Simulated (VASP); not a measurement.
These are HSE06 screened hybrid, VASP's PBE PAW potentials (set 64) (plane waves; VASP) values and carry that method's errors.

Input for VASP

**INCAR**
```
AEXX = 0.25
ALGO = Normal
EDIFF = 1E-6
ENCUT = 520
GGA = PE
HFSCREEN = 0.2
ISIF = 2
ISMEAR = 0
ISYM = 3
LASPH = T
LCHARG = F
LHFCALC = T
LMAXMIX = 6
LREAL = F
LWAVE = F
NELM = 60
PREC = Accurate
PRECFOCK = Fast
SIGMA = 0.05
SYSTEM = HgSe
```

POSCAR:
```
HgSe
6.2060960
  0.0000000000   0.4999999624   0.4999999624
  0.4999999624   0.0000000000   0.4999999624
  0.4999999624   0.4999999624   0.0000000000
Hg Se
1 1
Cartesian
  0.0000000000   0.0000000000   0.0000000000
  0.2499999812   0.2499999812   0.2499999812
```

KPOINTS:
```
Automatic mesh
0
Gamma
6 6 6
0 0 0
```

POTCAR, in this order: Hg Se (PBE.64 set). Program: vasp_std. Read from the step before: WAVECAR.

What VASP printed:

**OSZICAR**
```
       N       E                     dE             d eps       ncg     rms          rms(c)
DAV:   1    -0.529561435419E+01   -0.52956E+01   -0.50171E-01   426   0.888E+00    0.249E+00
DAV:   2    -0.530067295669E+01   -0.50586E-02   -0.48513E-02   461   0.264E+00    0.141E+00
DAV:   3    -0.529896919626E+01    0.17038E-02   -0.44913E-03   476   0.827E-01    0.853E-01
DAV:   4    -0.529851388111E+01    0.45532E-03   -0.56259E-04   461   0.243E-01    0.505E-01
DAV:   5    -0.529839812254E+01    0.11576E-03   -0.11625E-04   436   0.970E-02    0.300E-01
DAV:   6    -0.529836799285E+01    0.30130E-04   -0.26094E-05   441   0.474E-02    0.176E-01
DAV:   7    -0.529835758502E+01    0.10408E-04   -0.47584E-06   446   0.220E-02    0.103E-01
DAV:   8    -0.529835452571E+01    0.30593E-05   -0.20736E-06   426   0.129E-02    0.602E-02
DAV:   9    -0.529835411510E+01    0.41061E-06   -0.77088E-07   281   0.748E-03
   1 F= -.52983541E+01 E0= -.52981756E+01  d E =-.357089E-03
```

OUTCAR:
```
------------------------ aborting loop because EDIFF is reached ----------------------------------------
  FORCE on cell =-STRESS in cart. coord.  units (eV):
  Direction    XX          YY          ZZ          XY          YZ          ZX
  --------------------------------------------------------------------------------------
  Total       -0.1842561     -0.1842561     -0.1842561      0.0000000     -0.0000000     -0.0000000
  in kB       -4.9401140     -4.9401140     -4.9401140      0.0000000     -0.0000000     -0.0000000
  external PRESSURE =      -4.9401140 kB  Pullay stress =       0.0000000 kB
  volume of cell :       59.76
      direct lattice vectors                 reciprocal lattice vectors
     0.000000000  3.103047766  3.103047766    -0.161131906  0.161131906  0.161131906
     3.103047766  0.000000000  3.103047766     0.161131906 -0.161131906  0.161131906
     3.103047766  3.103047766  0.000000000     0.161131906  0.161131906 -0.161131906
  FREE ENERGIE OF THE ION-ELECTRON SYSTEM (eV)
  ---------------------------------------------------
  free  energy   TOTEN  =        -5.2983541151 eV

  energy  without entropy=       -5.2979970264  energy(sigma->0) =       -5.29817557

  exchange ACFDT corr.  =         0.00000000  see jH, gK, PRB 81, 115126
```
(Selected blocks of OUTCAR.)

File OUTCAR:
```
 val. band max:        0.6373758758   @ k =   0.0000   0.0000   0.0000

 cond. band min:       2.0792852094   @ k =   0.1667   0.0000   0.0000


 Fermi energy:         0.6526038512

 k-point     1 :       0.0000    0.0000    0.0000
  band No.  band energies     occupation
      1     -13.5816      2.00000
      2      -7.2110      2.00000
      3      -7.2110      2.00000
      4      -7.2110      2.00000
      5      -6.5648      2.00000
      6      -6.5648      2.00000
      7       0.3814      2.00000
      8       0.6374      1.33334
      9       0.6374      1.33334
     10       0.6374      1.33332
     11       7.1464      0.00000
     12       7.1464      0.00000
     13       7.1464      0.00000

 k-point     2 :       0.1667    0.0000    0.0000
  band No.  band energies     occupation
      1     -13.4708      2.00000
      2      -7.1650      2.00000
      3      -7.1650      2.00000
      4      -7.1283      2.00000
      5      -6.5666      2.00000
      6      -6.5666      2.00000
      7      -1.5651      2.00000
      8       0.3800      2.00000
      9       0.3800      2.00000
     10       2.0793      0.00000
     11       6.7114      0.00000
     12       7.4970      0.00000
     13       7.4970      0.00000

 k-point     3 :       0.3333    0.0000    0.0000
  band No.  band energies     occupation
      1     -13.2407      2.00000
      2      -7.0861      2.00000
      3      -7.0861      2.00000
      4      -6.7630      2.00000
      5      -6.5495      2.00000
      6      -6.5495      2.00000
      7      -3.6221      2.00000
      8      -0.0866      2.00000
      9      -0.0866      2.00000
     10       2.5789      0.00000
     11       7.5679      0.00000
     12       7.8673      0.00000
     13       7.8673      0.00000

 k-point     4 :       0.5000    0.0000    0.0000
  band No.  band energies     occupation
      1     -13.1215      2.00000
      2      -7.0563      2.00000
      3      -7.0563      2.00000
...
```

Unless said otherwise, spin-orbit coupling is left out, though it shifts the bands of the heavy elements here.

The compound is HgSe in the zinc blende structure. This cell is one point of a volume scan, at 0.97 of the reference volume. The cell's shape comes from a PBE relaxation.
